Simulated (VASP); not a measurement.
# TaO2 (P-3m1) in VASP: relaxation of cell and atoms with PBEsol

Aim: the relaxation of cell and atoms of TaO2 with PBEsol.

All numbers are computed with VASP 6.6.1; they aren't measurements. Logs are shortened: lines on timing, memory, paths and dates and some standing lists are left out, and cuts for length are marked.

### 1 The cell of the first run

The structure is trigonal, space group P-3m1 (No. 164). Conventional cell: a = 2.946 Å, b = 2.946 Å, c = 4.752 Å, α = 90.00°, β = 90.00°, γ = 120.00°. Within 2.8 Å of Ta (site symmetry -3m) lie 6 O at 2.08 Å. O (site symmetry 3m) has 3 Ta at 2.08 Å and 12 O at 2.91 to 2.95 Å within 3.0 Å.

### 2 Relaxation of cell and atoms, PBEsol, collinear spin

File INCAR:

```
PREC = Accurate ; ENCUT = 600
EDIFF = 1E-6 ; ISMEAR = 0
SIGMA = 0.05 ; LREAL = F
LASPH = T ; NELM = 150
ALGO = Normal ; ISIF = 3
LWAVE = F ; LCHARG = F
ISPIN = 2 ; MAGMOM = 1 0 0
LORBIT = 11 ; LMAXMIX = 4
GGA = PS ; IBRION = 2
NSW = 80 ; EDIFFG = -0.01
```

File KPOINTS:

```
regular mesh
0
Gamma
  12 12 8
```

File POSCAR:

```
TaO2
1.0
    2.9456952226      0.0000000000      0.0000000000
   -1.4728476113      2.5510468946      0.0000000000
    0.0000000000      0.0000000000      4.7520177648
Ta O
1 2
Direct
    0.0000000000      0.0000000000      0.0000000000
    0.3333333333      0.6666666667      0.2520000000
    0.6666666667      0.3333333333      0.7480000000
```

Potentials or basis: VASP PAW PBE potentials, release 64 (Ta_pv, O).

On the command line:

```bash
$ cat potpaw_PBE.64/Ta_pv/POTCAR potpaw_PBE.64/O/POTCAR > POTCAR
$ mpirun -np 1 vasp_std > vasp.out
```

OUTCAR:

```text
PREC = Accurate
   ENCUT = 600
   EDIFF = 1E-6
   ISMEAR = 0
   LREAL = F
   LASPH = T
   NELM = 150
   ISIF = 3
   ISPIN = 2
   LORBIT = 11
   GGA = PS
   IBRION = 2
   NSW = 80
   EDIFFG = -0.01

 ion  position               nearest neighbor table
   1  0.000  0.000  0.000-   2 2.08   3 2.08   3 2.08   2 2.08   3 2.08   2 2.08
   2  0.333  0.667  0.252-   1 2.08   1 2.08   1 2.08
   3  0.667  0.333  0.748-   1 2.08   1 2.08   1 2.08

  LATTYP: Found a hexagonal cell.
 ALAT       =     2.9456952226
 C/A-ratio  =     1.6132075472

  Lattice vectors:

 A1 = (   2.9456952226,   0.0000000000,   0.0000000000)
 A2 = (  -1.4728476113,   2.5510468946,   0.0000000000)
 A3 = (   0.0000000000,   0.0000000000,   4.7520177648)

Analysis of symmetry for initial positions (statically):
=====================================================================
 Subroutine PRICEL returns:
 Original cell was already a primitive cell.

 Routine SETGRP: Setting up the symmetry group for a
 hexagonal supercell.

 Subroutine GETGRP returns: Found 12 space group operations
 (whereof 12 operations were pure point group operations)
 out of a pool of 24 trial point group operations.

The static configuration has the point symmetry D_3d.

Analysis of symmetry for dynamics (positions and initial velocities):
=====================================================================
 Subroutine PRICEL returns:
 Original cell was already a primitive cell.

 Routine SETGRP: Setting up the symmetry group for a
 hexagonal supercell.

 Subroutine GETGRP returns: Found 12 space group operations
 (whereof 12 operations were pure point group operations)
 out of a pool of 24 trial point group operations.

The dynamic configuration has the point symmetry D_3d.

Analysis of structural, dynamic, and magnetic symmetry:
=====================================================================
 Subroutine PRICEL returns:
 Original cell was already a primitive cell.

 Routine SETGRP: Setting up the symmetry group for a
 hexagonal supercell.

 Subroutine GETGRP returns: Found 12 space group operations
 (whereof 12 operations were pure point group operations)
 out of a pool of 24 trial point group operations.

The overall configuration has the point symmetry D_3d.

 Subroutine INISYM returns: Found 12 space group operations
 (whereof 12 operations are pure point group operations),
 and found     1 'primitive' translations

----------------------------------------------------------------------------------------

                                     Primitive cell

  volume of cell :      35.7095

  direct lattice vectors                    reciprocal lattice vectors
     2.945695223  0.000000000  0.000000000     0.339478434  0.195997965  0.000000000
    -1.472847611  2.551046895  0.000000000     0.000000000  0.391995930  0.000000000
     0.000000000  0.000000000  4.752017765     0.000000000  0.000000000  0.210436924

  length of vectors
     2.945695223  2.945695223  4.752017765     0.391995930  0.391995930  0.210436924

  position of ions in fractional coordinates (direct lattice)
     0.000000000  0.000000000  0.000000000
     0.333333333  0.666666667  0.252000000
     0.666666667  0.333333333  0.748000000

  ion indices of the primitive-cell ions
   primitive index   ion index
                 1           1
                 2           2
                 3           3

----------------------------------------------------------------------------------------

 KPOINTS: regular mesh

Automatic generation of k-mesh.
 Grid dimensions read from file:
 generate k-points for:   12   12    8

 Generating k-lattice:

  Cartesian coordinates                     Fractional coordinates (reciprocal lattice)
     0.028289869  0.016333164  0.000000000     0.083333333  0.000000000  0.000000000
     0.000000000  0.032666328  0.000000000     0.000000000  0.083333333  0.000000000
     0.000000000  0.000000000  0.026304615     0.000000000  0.000000000  0.125000000

  Length of vectors
     0.032666328  0.032666328  0.026304615

  Shift w.r.t. Gamma in fractional coordinates (k-lattice)
     0.000000000  0.000000000  0.000000000

 Subroutine IBZKPT returns following result:
 ===========================================

 Found    131 irreducible k-points:

 Following reciprocal coordinates:
            Coordinates               Weight
  0.000000  0.000000  0.000000      1.000000
  0.083333  0.000000  0.000000      6.000000
  0.166667  0.000000  0.000000      6.000000
  0.250000  0.000000  0.000000      6.000000
  0.333333 -0.000000  0.000000      6.000000
  0.416667  0.000000  0.000000      6.000000
[... 16 lines left out ...]
  0.166667  0.000000  0.125000      6.000000
  0.000000  0.166667  0.125000      6.000000
 [... further k-points ...]
   k-points           NKPTS =    131   k-points in BZ     NKDIM =    131   number of bands    NBANDS=     16
   number of dos      NEDOS =    301   number of ions     NIONS =      3
   total plane-waves  NPLWV =  23040
   dimension x,y,z NGX =    24 NGY =   24 NGZ =   40
   dimension x,y,z NGXF=    48 NGYF=   48 NGZF=   80
   ions per type =               1   2
   NGX,Y,Z   is equivalent  to a cutoff of  13.54, 13.54, 13.99 a.u.
   NGXF,Y,Z  is equivalent  to a cutoff of  27.09, 27.09, 27.99 a.u.
 SYSTEM =  unknown system
   PREC   = accura    normal or accurate (medium, high low for compatibility)
   ISTART =      0    job   : 0-new  1-cont  2-samecut
   ICHARG =      2    charge: 1-file 2-atom 10-const
   ISPIN  =      2    spin polarized calculation?
   LNONCOLLINEAR =      F non collinear calculations
   LSORBIT =      F    spin-orbit coupling
   LASPH  =      T    aspherical Exc in radial PAW
   ENCUT  =  600.0 eV  44.10 Ry    6.64 a.u.   5.88  5.88  9.49*2*pi/ulx,y,z
   NELM   =    150;   NELMIN=  2; NELMDL= -5     # of ELM steps
   EDIFF  = 0.1E-05   stopping-criterion for ELM
   LREAL  =      F    real-space projection
   EDIFFG = -.1E-01   stopping-criterion for IOM
   NSW    =     80    number of steps for IOM
   IBRION =      2    ionic relax: 0-MD 1-quasi-New 2-CG
   NFREE  =      1    steps in history (QN), initial steepest desc. (CG)
   ISIF   =      3    stress and relaxation
   ISYM   =      2    0-nonsym 1-usesym 2-fastsym
   POTIM  = 0.5000    time-step for ionic-motion
   TEBEG  =    0.0;   TEEND  =   0.0 temperature during run
   PSTRESS=    0.0 pullay stress
   NELECT =      23.0000    total number of electrons
   NUPDOWN=      -1.0000    fix difference up-down
   EMIN   =  10.00;   EMAX   =-10.00  energy-range for DOS
   EFERMI =   0.00;   METHOD = LEGACY
   ISMEAR =     0;   SIGMA  =   0.05  broadening in eV -4-tet -1-fermi 0-gaus
   EFERMI_NEDOS =   21; number of points for ismear=-14 and -15
   IALGO  =     38    algorithm
   IMIX   =      4    mixing-type and parameters
     AMIX     =   0.40;   BMIX     =  1.00
     AMIX_MAG =   1.60;   BMIX_MAG =  1.00
  volume/ion in A,a.u.               =      11.90        80.33
  Fermi-wavevector in a.u.,A,eV,Ry     =   1.413804  2.671703 27.195910  1.998843
  Thomas-Fermi vector in A             =   2.535412
   LORBIT       =     11    0 simple, 1 ext, 2 COOP (PROOUT), +10 PAW based schemes
   GGA     = PS    functional components
   LHFCALC =     F    Hartree Fock is set to
   AEXX    =    0.0000 exact exchange contribution
   IVDW    =     0    specifies the selected vdW correction
   LEPSILON=     F    determine dielectric tensor
   LRPA    =     F    only Hartree local field effects (RPA)
 conjugate gradient relaxation of ions
 spin polarized calculation
 Gauss-broadening in eV      SIGMA  =   0.05
  energy-cutoff  :      600.00
  volume of cell :       35.71
 maximum number of plane-waves:      1206
   NGX = 11   NGY = 11   NGZ = 19

--------------------------------------- Ionic step        1  -------------------------------------------

 number of electron      23.0000000 magnetization       0.0001214

 number of electron      23.0000000 magnetization      -0.0000873

 Free energy of the ion-electron system (eV)
  ---------------------------------------------------
  ext. energy  EPLUGINS =         0.00000000
  ---------------------------------------------------
  free energy    TOTEN  =       -29.89830847 eV

  energy without entropy =      -29.89636513  energy(sigma->0) =      -29.89733680

------------------------ aborting loop because EDIFF is reached ----------------------------------------

  FORCE on cell =-STRESS in cart. coord.  units (eV):
  Direction    XX          YY          ZZ          XY          YZ          ZX
  --------------------------------------------------------------------------------------
  -------------------------------------------------------------------------------------
  Total        1.0076359      1.0076359     -1.6886333     -0.0000000      0.0000000      0.0000000
  in kB       45.2095208     45.2095208    -75.7637799     -0.0000000      0.0000000      0.0000000
  external PRESSURE =       4.8850872 kB  Pullay stress =       0.0000000 kB
[... 92 lines left out ...]
  FREE ENERGIE OF THE ION-ELECTRON SYSTEM (eV)
  ---------------------------------------------------
  free  energy   TOTEN  =       -29.9797217414 eV

  energy  without entropy=      -29.9761139943  energy(sigma->0) =      -29.97791787

 E-fermi :   4.5889     XC(G=0): -10.9563

 val. band max:        4.5873170453   @ k =   0.1667   0.0833   0.5000
 cond. band min:       4.6008111862   @ k =   0.1667   0.0833   0.2500
 fundamental gap:      0.0134941409
 Fermi energy:         4.5889496773

 spin component 1

 k-point     1 :       0.0000    0.0000    0.0000
  band No.  band energies     occupation
      1     -31.9362      1.00000
      2     -31.6176      1.00000
      3     -31.6176      1.00000
      4     -16.8127      1.00000
      5     -14.7487      1.00000
      6      -3.8526      1.00000
[... 895 lines left out ...]
      5     -15.0313      1.00000
      6      -3.4379      1.00000
[... 8 lines left out ...]
     15       8.0569      0.00000
     16       9.7561      0.00000

 [... further k-points ...]

[... ionic steps 4 to 16 ...]

--------------------------------------- Ionic step       17  -------------------------------------------

 number of electron      23.0000004 magnetization      -0.0000002

 number of electron      23.0000004 magnetization       0.0000002
[... 75 lines left out ...]
 number of electron      23.0000003 magnetization      -0.0000002

 number of electron      23.0000003 magnetization       0.0000001

 Free energy of the ion-electron system (eV)
  ---------------------------------------------------
  ext. energy  EPLUGINS =         0.00000000
  ---------------------------------------------------
  free energy    TOTEN  =       -30.01187974 eV

  energy without entropy =      -30.00830218  energy(sigma->0) =      -30.01009096

 E-fermi :   4.1556     XC(G=0): -10.6751

 val. band max:        4.1392888765   @ k =   0.4167   0.1667   0.0000
 cond. band min:       4.1609311708   @ k =  -0.1667   0.5000   0.3750
 fundamental gap:      0.0216422942
 Fermi energy:         4.1555970494

 spin component 1

 k-point     1 :       0.0000    0.0000    0.0000
  band No.  band energies     occupation
      1     -32.3081      1.00000
      2     -31.9715      1.00000
      3     -31.9715      1.00000
      4     -17.1118      1.00000
      5     -15.1381      1.00000
      6      -4.1497      1.00000
[... 937 lines left out ...]
  FREE ENERGIE OF THE ION-ELECTRON SYSTEM (eV)
  ---------------------------------------------------
  free  energy   TOTEN  =       -30.0118797361 eV

  energy  without entropy=      -30.0083021764  energy(sigma->0) =      -30.01009096

 reached required accuracy - stopping structural energy minimisation

 total charge

# of ion       s       p       d       tot
------------------------------------------
    1        0.317   6.287   2.280   8.884
    2        1.568   3.448   0.000   5.016
    3        1.568   3.448   0.000   5.016
--------------------------------------------------
tot          3.453  13.183   2.280  18.916

 magnetization (x)

# of ion       s       p       d       tot
------------------------------------------
    1       -0.000  -0.000  -0.000  -0.000
    2        0.000   0.000   0.000   0.000
    3        0.000   0.000   0.000   0.000
--------------------------------------------------
tot         -0.000  -0.000  -0.000  -0.000
```

It took 8.6 min on 1 thread of Intel Xeon 6975P-C (Granite Rapids), shared host; peak memory 0.29 GiB.

What came out:

```yaml
Free_energy: -30.0119 eV
Relaxed_volume: 13.31 Å³/atom
Relaxed_cell: a = 3.013 Å, b = 3.013 Å, c = 5.080 Å, α = 90.00°, β = 90.00°, γ = 120.00°
Space_group_after_relaxing_to_0.1_Å: P-3m1 (No. 164)
Energy_gained_by_relaxing: 37.9 meV/atom
Ionic_steps: 19
Pressure_after_relaxing: 0.1 GPa
Net_moment: 0.00 μB per cell
Valence_electrons_inside_the_program's_atomic_spheres: Ta 8.88; O 5.02
```

Step by step:
| step | energy change (eV) | largest force (eV/Å) | pressure (GPa) | volume (Å³) |
| --- | --- | --- | --- | --- |
| 1 | 0.0000 | 1.0067 | 0.49 | 35.71 |
| 2 | -0.0813 | 0.1441 | 4.83 | 35.87 |
| 3 | -0.0814 | 0.1153 | 4.72 | 35.87 |
| 4 | -0.0621 | 0.5571 | -7.07 | 37.78 |
| 5 | -0.0913 | 0.1434 | 0.08 | 36.56 |
| 6 | -0.0942 | 0.1041 | 0.15 | 36.74 |
| 7 | -0.1005 | 0.0136 | 0.47 | 37.29 |
| 8 | -0.1039 | 0.2485 | 1.30 | 38.40 |
| 9 | -0.1053 | 0.2056 | 0.77 | 38.57 |
| 10 | -0.1078 | 0.0765 | -0.57 | 39.09 |
| 11 | -0.1056 | 0.1734 | -3.15 | 40.14 |
| 12 | -0.1081 | 0.0052 | -1.39 | 39.40 |
| 13 | -0.1101 | 0.0001 | -1.09 | 39.52 |
| 14 | -0.1134 | 0.0178 | -0.20 | 39.84 |
| 15 | -0.1135 | 0.0231 | 0.01 | 39.92 |
| 16 | -0.1135 | 0.0226 | -0.01 | 39.91 |
| 17 | -0.1135 | 0.0123 | 0.05 | 39.91 |
| 18 | -0.1136 | 0.0000 | 0.14 | 39.91 |
| 19 | -0.1136 | 0.0016 | 0.10 | 39.93 |

Final structure:
```yaml
crystal:
  lattice:
    - [3.01264, 0.00000, 0.00000]
    - [-1.50632, 2.60903, 0.00000]
    - [0.00000, 0.00000, 5.08047]
  atoms:
    - { symbol: Ta, position: [0.00000, 0.00000, 0.00000] }
    - { symbol: O, position: [0.33333, 0.66667, 0.22038] }
    - { symbol: O, position: [0.66667, 0.33333, 0.77962] }
```

Caveat: the PAW data sets were made with another functional, which shifts forces and pressure a little; spin-orbit coupling is left out, which moves the levels of the heavy elements.
